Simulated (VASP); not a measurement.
## LaP in VASP 6.6.1, single-point calculation

INCAR

```
PREC = Accurate
ENCUT = 520
LREAL = .FALSE.
LCHARG = .FALSE.
MAGMOM = 0.5 0.5
LWAVE = .FALSE.
ISIF = 2
ISMEAR = -1
IBRION = -1
NBANDS = 15
LASPH = .TRUE.
NELM = 120
SIGMA = 0.02
EDIFF = 1E-9
GGA = 91
NSW = 0
ISPIN = 2
```

KPOINTS

```
KPOINTS created by Atomic Simulation Environment
0
Gamma
8 8 8
0 0 0
```

POSCAR

```
La P
 1.0000000000000000
     0.0000000000000000    3.0374441022999998    3.0374441022999998
     3.0678185434000000    0.0000000000000000    3.0374441022999998
     3.0678185434000000    3.0374441022999998    0.0000000000000000
 La  P
   1   1
Cartesian
  0.0000000000000000  0.0000000000000000  0.0000000000000000
  3.0678185434000000  3.0374441022999998  3.0374441022999998
```

The recommended PBE PAW datasets give the neutral cell 16 valence electrons.

Command

```
mpirun -np 1 vasp_std
```

OSZICAR

```
N       E                     dE             d eps       ncg     rms          rms(c)
DAV:   1     0.129208438967E+03    0.12921E+03   -0.55513E+03  3556   0.129E+03
DAV:   2     0.828835531779E+00   -0.12838E+03   -0.11596E+03  4431   0.198E+02
DAV:   3    -0.131444370902E+02   -0.13973E+02   -0.13428E+02  5109   0.101E+02
DAV:   4    -0.137943558093E+02   -0.64992E+00   -0.64675E+00  6476   0.172E+01
DAV:   5    -0.138188609992E+02   -0.24505E-01   -0.24498E-01  4736   0.294E+00    0.448E+00
DAV:   6    -0.135178221308E+02    0.30104E+00   -0.17450E+00  6159   0.586E+00    0.280E+00
DAV:   7    -0.135279938948E+02   -0.10172E-01   -0.10090E-01  5540   0.210E+00    0.148E+00
DAV:   8    -0.135380984371E+02   -0.10105E-01   -0.26051E-02  5000   0.158E+00    0.812E-01
DAV:   9    -0.135352346059E+02    0.28638E-02   -0.87388E-03  6137   0.102E+00    0.203E-01
DAV:  10    -0.135353142856E+02   -0.79680E-04   -0.17626E-03  5610   0.412E-01    0.119E-01
DAV:  11    -0.135353989543E+02   -0.84669E-04   -0.10224E-03  5785   0.326E-01    0.708E-02
DAV:  12    -0.135353598714E+02    0.39083E-04   -0.79586E-04  5369   0.277E-01    0.394E-02
DAV:  13    -0.135353249883E+02    0.34883E-04   -0.22013E-04  5654   0.148E-01    0.980E-03
DAV:  14    -0.135353244265E+02    0.56190E-06   -0.14907E-05  5149   0.347E-02    0.399E-03
DAV:  15    -0.135353241987E+02    0.22775E-06   -0.18847E-06  5619   0.996E-03    0.155E-03
DAV:  16    -0.135353241598E+02    0.38932E-07   -0.46021E-07  5868   0.526E-03    0.731E-04
DAV:  17    -0.135353241002E+02    0.59580E-07   -0.62193E-08  6198   0.204E-03    0.449E-04
DAV:  18    -0.135353241019E+02   -0.17430E-08   -0.10963E-08  6198   0.946E-04    0.207E-04
DAV:  19    -0.135353240938E+02    0.81434E-08   -0.47293E-09  6092   0.402E-04    0.121E-04
DAV:  20    -0.135353240828E+02    0.11005E-07   -0.74684E-10  3966   0.334E-04    0.350E-05
DAV:  21    -0.135353240833E+02   -0.54956E-09   -0.40594E-10  2142   0.197E-04
   1 F= -.13535324E+02 E0= -.13535219E+02  d E =-.210516E-03  mag=     0.0000
```

Standard output (part)

```
POSCAR found type information on POSCAR LaP
 POSCAR found :  2 types and       2 ions
 LDA part: xc-table for (Slater(with rela. corr.)+CA(PZ))
 , standard interpolation
 POSCAR, INCAR and KPOINTS ok, starting setup
 WAVECAR not read
 entering main loop
```

It converged. Results: pressure -1.5 GPa; magnetic moment of the cell 0.00 μB.

On sound settings PBE gives a gap of -0.10 eV on its mesh and a pressure of -1.5 GPa for the intended cell.

The run took about 2.3 min on one core of a shared host (Intel Xeon Platinum 8488C) and held 0.26 GiB at most.
